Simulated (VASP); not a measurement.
**Whole or split: adsorption on wurtzite ZnO(10-10)**

Do small molecules bind whole or split on this face, and how strongly? Model: wurtzite ZnO(10-10), 2 x 1, four double layers.

Method: PBE with D3(BJ); plane waves and PAW (Zn, O), in the first sound run; inputs show where later runs differ, in VASP 6.6.1.

**1. Set-up**

The cell holds 32 atoms: 16 Zn and 16 O. Its edges and angles: a = 6.578 Å, b = 5.269 Å, c = 23.495 Å, α = 90.0°, β = 90.0°, γ = 90.0°. It derives from ZnO. Vacuum lies along c.

**2. Relax the state, PBE**

State “clean”: the free atoms relax, with the lowest layers held.

Level: PBE with D3(BJ); plane waves and PAW (Zn, O).

Contents of INCAR:

```
SYSTEM = ZnO
PREC = Normal
ENCUT = 400
EDIFF = 1E-05
NELM = 120
ISMEAR = 0
SIGMA = 0.05
LREAL = Auto
ALGO = Fast
GGA = PE
IVDW = 12
NBANDS = 168
LASPH = .TRUE.
LORBIT = 11
LWAVE = .FALSE.
LCHARG = .FALSE.
NCORE = 4
IBRION = 2
NSW = 90
ISIF = 2
EDIFFG = -0.04
POTIM = 0.4
MAXMIX = 40
IDIPOL = 3
LDIPOL = .TRUE.
DIPOL = 0.5 0.5 0.5
ISYM = 0
```

Contents of POSCAR:

```
ZnO
1.0
    6.5780000000      0.0000000000      0.0000000000
    0.0000000000      5.2694840000      0.0000000000
    0.0000000000      0.0000000000     23.4945251790
Zn O
16 16
Selective dynamics
Direct
    0.0000000000      0.0000000000      0.3383534020  F F F
    0.0000000000      0.0000000000      0.5808232990  T T T
    0.5000000000      0.0000000000      0.3383534020  F F F
    0.5000000000      0.0000000000      0.5808232990  T T T
    0.2500000000      0.0000000000      0.4595883500  T T T
    0.2500000000      0.0000000000      0.7020582480  T T T
    0.7500000000      0.0000000000      0.4595883500  T T T
    0.7500000000      0.0000000000      0.7020582480  T T T
    0.0000000000      0.5000000000      0.4191767010  T T T
    0.0000000000      0.5000000000      0.6616465980  T T T
    0.5000000000      0.5000000000      0.4191767010  T T T
    0.5000000000      0.5000000000      0.6616465980  T T T
    0.2500000000      0.5000000000      0.2979417520  F F F
    0.2500000000      0.5000000000      0.5404116500  T T T
    0.7500000000      0.5000000000      0.2979417520  F F F
    0.7500000000      0.5000000000      0.5404116500  T T T
    0.0000000000      0.3820000000      0.3383534020  F F F
    0.0000000000      0.3820000000      0.5808232990  T T T
    0.5000000000      0.3820000000      0.3383534020  F F F
    0.5000000000      0.3820000000      0.5808232990  T T T
    0.2500000000      0.3820000000      0.4595883500  T T T
    0.2500000000      0.3820000000      0.7020582480  T T T
    0.7500000000      0.3820000000      0.4595883500  T T T
    0.7500000000      0.3820000000      0.7020582480  T T T
    0.0000000000      0.8820000000      0.4191767010  T T T
    0.0000000000      0.8820000000      0.6616465980  T T T
    0.5000000000      0.8820000000      0.4191767010  T T T
    0.5000000000      0.8820000000      0.6616465980  T T T
    0.2500000000      0.8820000000      0.2979417520  F F F
    0.2500000000      0.8820000000      0.5404116500  T T T
    0.7500000000      0.8820000000      0.2979417520  F F F
    0.7500000000      0.8820000000      0.5404116500  T T T
```

Contents of KPOINTS:

```
Automatic mesh
0
Monkhorst-Pack
2 2 1
0 0 0
```

PAW data sets: Zn and O (PBE family, release 64).

Launch:

```sh
$ mpirun -np 4 vasp_std
```

The program printed:

```text
[banner, memory and clock lines left out]
running    4 mpi-ranks, on    1 nodes
[...]
LDA part: xc-table for (Slater+PW92), standard interpolation
 POSCAR, INCAR and KPOINTS ok, starting setup
[...]
entering main loop
       N       E                     dE             d eps       ncg     rms          rms(c)
DAV:   1     0.296320611427E+04    0.29632E+04   -0.11448E+05   680   0.164E+03
DAV:   2     0.478939203207E+03   -0.24843E+04   -0.23515E+04   720   0.446E+02
DAV:   3    -0.109312150060E+03   -0.58825E+03   -0.57319E+03   736   0.211E+02
DAV:   4    -0.165591309583E+03   -0.56279E+02   -0.55581E+02   752   0.663E+01
[...]
RMM:  23    -0.138079845911E+03   -0.46690E-04   -0.36184E-06   270   0.312E-03    0.184E-03
RMM:  24    -0.138079859114E+03   -0.13203E-04   -0.18687E-06   283   0.269E-03    0.127E-03
RMM:  25    -0.138079860703E+03   -0.15891E-05   -0.52593E-07   173   0.176E-03
   1 F= -.14373680E+03 E0= -.14373680E+03  d E =-.143737E+03
[... from here on, the cycles between the ionic steps are left out ...]
   2 F= -.14412214E+03 E0= -.14412214E+03  d E =-.385339E+00
   3 F= -.14428072E+03 E0= -.14428072E+03  d E =-.543918E+00
   5 F= -.14441992E+03 E0= -.14441992E+03  d E =-.139202E+00
   7 F= -.14447706E+03 E0= -.14447706E+03  d E =-.571432E-01
   9 F= -.14449748E+03 E0= -.14449748E+03  d E =-.204162E-01
  11 F= -.14450988E+03 E0= -.14450988E+03  d E =-.124017E-01
  13 F= -.14451713E+03 E0= -.14451713E+03  d E =-.724528E-02
  15 F= -.14452225E+03 E0= -.14452225E+03  d E =-.512477E-02
  17 F= -.14452569E+03 E0= -.14452569E+03  d E =-.327163E-02
  19 F= -.14452646E+03 E0= -.14452646E+03  d E =-.403885E-02
  21 F= -.14452948E+03 E0= -.14452948E+03  d E =-.302715E-02
  23 F= -.14453213E+03 E0= -.14453213E+03  d E =-.264188E-02
  25 F= -.14453229E+03 E0= -.14453229E+03  d E =-.280912E-02
  27 F= -.14453460E+03 E0= -.14453460E+03  d E =-.230833E-02
  29 F= -.14453636E+03 E0= -.14453636E+03  d E =-.175462E-02
  30 F= -.14453733E+03 E0= -.14453733E+03  d E =-.971902E-03
 trial-energy change:   -0.000972  1 .order   -0.000971   -0.001324   -0.000618
 step:   4.0247(harm=  4.0247)  dis= 0.00613  next Energy=  -144.537596 (dE=-0.124E-02)
 reached required accuracy - stopping structural energy minimisation
```

Run time: 6.2 min. Hardware: 4 MPI ranks of AMD EPYC 9R45, shared host; peak memory 0.85 GiB; 20 min of CPU time.

Lines that name or quote the potential files are left out of all logs, and their timing lines are given in words.

From OUTCAR (step 2):

```text
 Edisp (eV)   -5.73654

 Edisp (eV)   -5.73862

  Total     -13.43808   -15.43117   -15.11363     0.00003    -0.57521    -0.00001
  in kB     -26.43744   -30.35854   -29.73382     0.00005    -1.13165    -0.00002
  external pressure =      -28.84 kB  Pullay stress =        0.00 kB

 POSITION                                       TOTAL-FORCE (eV/Angst)
 -----------------------------------------------------------------------------------
      0.00000      0.00000      7.94945        -0.000007     -0.607692     -0.664046
      0.00000      0.01209     13.53808         0.000003      0.010678      0.003428
      3.28900      0.00000      7.94945         0.000006     -0.607691     -0.664043
      3.28900      0.01209     13.53808        -0.000002      0.010681      0.003419
      1.64450      0.02316     10.77411        -0.000002     -0.000721     -0.006734
      1.64450      0.18439     16.08085        -0.000001     -0.009355      0.014986
      4.93350      0.02317     10.77412         0.000002     -0.000788     -0.006823
      4.93350      0.18439     16.08086         0.000001     -0.009359      0.014993
      0.00000      2.68006      9.86753         0.000003     -0.010660     -0.018246
      0.00000      2.62409     15.60865         0.000004      0.010341     -0.018504
      3.28900      2.68006      9.86753        -0.000002     -0.010661     -0.018245
      3.28900      2.62409     15.60865         0.000000      0.010341     -0.018509
      1.64450      2.63474      7.00000         0.000003      1.330714      1.254155
      1.64450      2.61914     12.69461        -0.000002      0.016172      0.010430
[...]
-----------------------------------------------------------------------------------
    total drift:                               -0.000008      0.031898      0.009702

  FREE ENERGIE OF THE ION-ELECTRON SYSTEM (eV)
  ---------------------------------------------------
  free  energy   TOTEN  =      -144.5373275750 eV

  energy  without entropy=     -144.5373275750  energy(sigma->0) =     -144.53732757

 reached required accuracy - stopping structural energy minimisation

[... 3 further parts left out ...]
[key lines of the parts left out:]
E-fermi :  -2.3509
```

This run gave:

```
energy(sigma→0) of the program : -144.5373 eV
ionic steps                    : 30
```

**3. Potential of the state, PBE**

State “clean”: a tighter run that also writes the potential.

Level: PBE with D3(BJ); plane waves and PAW (Zn, O).

Contents of INCAR:

```
SYSTEM = ZnO
PREC = Normal
ENCUT = 400
EDIFF = 1E-06
NELM = 120
ISMEAR = 0
SIGMA = 0.05
LREAL = Auto
ALGO = Fast
GGA = PE
IVDW = 12
NBANDS = 168
LASPH = .TRUE.
LORBIT = 11
LWAVE = .FALSE.
LCHARG = .TRUE.
NCORE = 4
IDIPOL = 3
LDIPOL = .TRUE.
DIPOL = 0.5 0.5 0.498
LVHAR = .TRUE.
LVACPOTAV = .TRUE.
NEDOS = 1500
```

Contents of POSCAR:

```
ZnO
1.0
    6.5780000000      0.0000000000      0.0000000000
    0.0000000000      5.2694840000      0.0000000000
    0.0000000000      0.0000000000     23.4945251790
Zn O
16 16
Selective dynamics
Direct
    0.0000000000      0.0000000000      0.3383534020  F F F
    0.0000002320      0.0022945227      0.5762225551  T T T
    0.5000000000      0.0000000000      0.3383534020  F F F
    0.4999997885      0.0022943857      0.5762225717  T T T
    0.2499999851      0.0043956053      0.4585796028  T T T
    0.2500000395      0.0349923514      0.6844510960  T T T
    0.7499999302      0.0043973379      0.4585802144  T T T
    0.7500000307      0.0349928147      0.6844511606  T T T
    0.0000000023      0.5085999684      0.4199925912  T T T
    0.0000000503      0.4979779247      0.6643525088  T T T
    0.4999999567      0.5085999799      0.4199925768  T T T
    0.5000000960      0.4979778792      0.6643524454  T T T
    0.2500000000      0.5000000000      0.2979417520  F F F
    0.2500000000      0.4970383212      0.5403218678  T T T
    0.7500000000      0.5000000000      0.2979417520  F F F
    0.7500000588      0.4970384569      0.5403219200  T T T
    0.0000000000      0.3820000000      0.3383534020  F F F
    0.0000000063      0.3795022366      0.5795190834  T T T
    0.5000000000      0.3820000000      0.3383534020  F F F
    0.5000000541      0.3795022379      0.5795190145  T T T
    0.2499999604      0.3838331031      0.4584409906  T T T
    0.2500000316      0.3830895691      0.6994701458  T T T
    0.7499999951      0.3838336149      0.4584410878  T T T
    0.7500001489      0.3830899058      0.6994702310  T T T
    0.0000001965      0.8847934576      0.4202924223  T T T
    0.9999998780      0.8766657563      0.6588043260  T T T
    0.4999997193      0.8847933643      0.4202924791  T T T
    0.5000001742      0.8766658985      0.6588042993  T T T
    0.2500000000      0.8820000000      0.2979417520  F F F
    0.2499999441      0.8778713435      0.5390215842  T T T
    0.7500000000      0.8820000000      0.2979417520  F F F
    0.7500000699      0.8778712325      0.5390217712  T T T
```

KPOINTS is that of step 2.

Launch:

```sh
$ mpirun -np 4 vasp_std
```

The program printed:

```text
[... set-up lines as in an earlier step ...]
 entering main loop
       N       E                     dE             d eps       ncg     rms          rms(c)
DAV:   1     0.299951638234E+04    0.29995E+04   -0.11471E+05   336   0.164E+03
DAV:   2     0.493550060243E+03   -0.25060E+04   -0.23740E+04   360   0.449E+02
DAV:   3    -0.107564801629E+03   -0.60111E+03   -0.58838E+03   368   0.214E+02
DAV:   4    -0.165639429071E+03   -0.58075E+02   -0.57389E+02   376   0.674E+01
[...]
RMM:  26    -0.138798745104E+03   -0.14113E-05   -0.10790E-07   173   0.791E-04    0.263E-04
RMM:  27    -0.138798746235E+03   -0.11309E-05   -0.11953E-07   187   0.743E-04    0.404E-04
RMM:  28    -0.138798746320E+03   -0.84190E-07   -0.22938E-08   105   0.505E-04
 -----------------------------------------------------------------------------
|                                                                             |
|           W    W    AA    RRRRR   N    N  II  N    N   GGGG   !!!           |
|           W    W   A  A   R    R  NN   N  II  NN   N  G    G  !!!           |
|           W    W  A    A  R    R  N N  N  II  N N  N  G       !!!           |
|           W WW W  AAAAAA  RRRRR   N  N N  II  N  N N  G  GGG   !            |
|           WW  WW  A    A  R   R   N   NN  II  N   NN  G    G                |
|           W    W  A    A  R    R  N    N  II  N    N   GGGG   !!!           |
|                                                                             |
|     Did not find any points to average over, which means that no vacuum     |
|     field-free region was found. Please increase the size of  your cell     |
|     in the dimension of the dipole correction to obtain accurate            |
|     workfunction values.                                                    |
|                                                                             |
 -----------------------------------------------------------------------------

   1 F= -.14453736E+03 E0= -.14453736E+03  d E =-.455360E-11
```

Wall time 22 s (4 MPI ranks); peak memory 0.78 GiB.

From OUTCAR (step 3):

```text
  LATTYP: Found a simple orthorhombic cell.
 ALAT       =     5.2694840000
 B/A-ratio  =     1.2483195698
 C/A-ratio  =     4.4586007243

 Subroutine GETGRP returns: Found  2 space group operations
 (whereof  2 operations were pure point group operations)

The static configuration has the point symmetry C_1h.

 Found      1 irreducible k-points:

   k-points           NKPTS =      1   k-points in BZ     NKDIM =      1   number of bands    NBANDS=    168

   dimension x,y,z NGX =    32 NGY =   28 NGZ =  120
   dimension x,y,z NGXF=    64 NGYF=   56 NGZF=  240

   ENCUT  =  400.0 eV  29.40 Ry    5.42 a.u.  10.73  8.59 38.31*2*pi/ulx,y,z

   NELECT =     288.0000    total number of electrons

 dipolmoment           0.000000      0.000000      0.120314 electrons x Angstroem

 E-fermi :  -2.3985

 k-point     1 :       0.2500    0.2500    0.0000
  band No.  band energies     occupation
    ...
    140      -2.8356      2.00000
    141      -2.8172      2.00000
    142      -2.7367      2.00000
    143      -2.6888      2.00000
    144      -2.6359      2.00000
    145      -0.4765      0.00000
    146       0.1299      0.00000
    147       0.8139      0.00000
    148       0.9648      0.00000
    149       1.9544      0.00000
    ...

 Edisp (eV)   -5.73862

  Total     -13.25218   -15.24721   -14.92596     0.00000    -0.57754     0.00000
  in kB     -26.07170   -29.99663   -29.36462     0.00000    -1.13622     0.00000
  external pressure =      -28.48 kB  Pullay stress =        0.00 kB

 POSITION                                       TOTAL-FORCE (eV/Angst)
 -----------------------------------------------------------------------------------
      0.00000      0.00000      7.94945        -0.000000     -0.607527     -0.664962
      0.00000      0.01209     13.53808        -0.000000      0.010884      0.001691
      3.28900      0.00000      7.94945        -0.000000     -0.607527     -0.664962
      3.28900      0.01209     13.53808        -0.000000      0.010884      0.001691
      1.64450      0.02316     10.77411        -0.000000     -0.000608     -0.008377
      1.64450      0.18439     16.08085        -0.000000     -0.009313      0.013886
      4.93350      0.02317     10.77412        -0.000000     -0.000608     -0.008377
      4.93350      0.18439     16.08086        -0.000000     -0.009313      0.013886
      0.00000      2.68006      9.86753        -0.000000     -0.010500     -0.019659
      0.00000      2.62409     15.60865        -0.000000      0.010300     -0.019915
      3.28900      2.68006      9.86753        -0.000000     -0.010500     -0.019659
      3.28900      2.62409     15.60865        -0.000000      0.010300     -0.019915
      1.64450      2.63474      7.00000        -0.000000      1.330938      1.253826
      1.64450      2.61914     12.69461        -0.000000      0.016130      0.008973
      4.93350      2.63474      7.00000        -0.000000      1.330938      1.253826
      4.93350      2.61914     12.69461        -0.000000      0.016130      0.008973
      0.00000      2.01294      7.94945        -0.000000     -0.058294     -0.779922
      0.00000      1.99978     13.61553        -0.000000      0.004167      0.002718
      3.28900      2.01294      7.94945        -0.000000     -0.058294     -0.779922
      3.28900      1.99978     13.61552        -0.000000      0.004167      0.002718
      1.64450      2.02260     10.77085        -0.000000      0.003918      0.005363
      1.64450      2.01868     16.43372         0.000000      0.008896     -0.032721
      4.93350      2.02261     10.77086         0.000000      0.003918      0.005363
      4.93350      2.01869     16.43372        -0.000000      0.008896     -0.032721
      0.00000      4.66240      9.87457        -0.000000      0.006470     -0.004772
      6.57800      4.61958     15.47829        -0.000000      0.000504      0.012760
      3.28900      4.66240      9.87457        -0.000000      0.006470     -0.004772
      3.28900      4.61958     15.47829        -0.000000      0.000504      0.012760
      1.64450      4.64768      7.00000        -0.000000     -0.712916      0.243968
      1.64450      4.62593     12.66406        -0.000000      0.006951     -0.012857
      4.93350      4.64768      7.00000        -0.000000     -0.712916      0.243968
      4.93350      4.62593     12.66406        -0.000000      0.006951     -0.012857
 -----------------------------------------------------------------------------------
    total drift:                               -0.001305      0.028474      0.021854

  FREE ENERGIE OF THE ION-ELECTRON SYSTEM (eV)
  ---------------------------------------------------
  free  energy   TOTEN  =      -144.5373640728 eV

  energy  without entropy=     -144.5373640728  energy(sigma->0) =     -144.53736407

 vacuum level on the upper side and lower side of the slab         3.505         2.876

 total charge
# of ion       s       p       d       tot
------------------------------------------
    1        0.451   0.453   9.884  10.788
    2        0.456   0.472   9.892  10.820
    3        0.451   0.453   9.884  10.788
    4        0.456   0.472   9.892  10.820
    5        0.453   0.473   9.896  10.822
    6        0.507   0.468   9.874  10.850
    7        0.453   0.473   9.896  10.822
    8        0.507   0.468   9.874  10.850
    9        0.449   0.459   9.890  10.798
   10        0.460   0.477   9.896  10.833
   11        0.449   0.459   9.890  10.798
   12        0.460   0.477   9.896  10.833
   13        0.466   0.359   9.847  10.672
   14        0.451   0.463   9.892  10.806
   15        0.466   0.359   9.847  10.672
   16        0.451   0.463   9.892  10.806
   17        1.581   3.430   0.000   5.012
   18        1.578   3.446   0.000   5.023
   19        1.581   3.430   0.000   5.012
   20        1.578   3.446   0.000   5.023
   21        1.576   3.454   0.000   5.030
   22        1.582   3.436   0.000   5.017
   23        1.576   3.454   0.000   5.030
   24        1.582   3.436   0.000   5.017
   25        1.576   3.460   0.000   5.036
   26        1.578   3.459   0.000   5.037
   27        1.576   3.460   0.000   5.036
   28        1.578   3.459   0.000   5.037
   29        1.583   3.379   0.000   4.962
   30        1.576   3.461   0.000   5.036
   31        1.583   3.379   0.000   4.962
   32        1.576   3.461   0.000   5.036
--------------------------------------------------
tot         32.648  62.294 158.143 253.085

[... 1 part as in an earlier step ...]

[... 3 further parts left out ...]
```

Read from the output:

| Quantity | Value |
| --- | --- |
| energy(sigma→0) of the program | -144.5374 eV |

[end of part 1 of 3]

[Lines on the potential files, build, host, timing and source positions are cut from VASP's logs without a mark.]

[Logs are printed without paths, hosts, clocks, repeated set-up lines and the standing remarks that a program may print on its own settings, such as how far it seeks lower states.]

[Hosts, paths, dates, database ids (printed as entryN), source tags and the programs' standing remarks are cut or masked in the printed files.]

[In band tables of VASP the shares of atoms and orbitals are scaled to a sum of 1 inside the atoms' spheres.]
